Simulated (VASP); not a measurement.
Data:

```yaml
crystal:
  lattice:
    - [0.00000, 2.07058, 2.07058]
    - [2.07058, 0.00000, 2.07058]
    - [2.07058, 2.07058, 0.00000]
  atoms:
    - { symbol: Ag, position: [0.00000, 0.00000, 0.00000] }
```

Computed with PBE GGA, VASP's PBE PAW potentials (set 64) (plane waves; VASP). Run with 480 eV cut-off, 14×14×14 Γ-centred mesh, first-order Methfessel-Paxton smearing of 0.10 eV, potentials Ag.

Stress in GPa, positive for a compressed cell; the cube axes lie along x, y and z, and the ions stay on their sites.

```
strain                        σxx    σyy    σzz
--------------------------  -----  -----  -----
none                         0.41   0.41   0.41
εxx = -0.5 %                 0.95   0.83   0.83
εxx = -1.0 %                 1.57   1.25   1.25
εzz = +0.5 %                 0.00   0.00  -0.09
εxx = +1.0 %, εyy = +1.0 %  -1.34  -1.34  -1.15
εyy = -0.5 %                 0.83   0.95   0.83
```

**Question.** Fit C11 and C12 to these rows, and predict the stress for εxx = +3.0 %, εyy = +3.0 %, εzz = +3.0 %.

**Answer.** Least squares on Δσ_i = −C11 ε_i − C12 (ε_j + ε_k) over all components shown gives C11 = 103 GPa and C12 = 79 GPa, and so σxx, σyy, σzz = -7.42, -7.42, -7.42 GPa. The run gave -5.95, -5.95, -5.95 GPa; the difference holds the non-linear terms and numerical noise.

Left out are shears, moved atoms, failed runs and, from the fit, strains over 2.5 %.

The compound is Ag in the fcc structure.
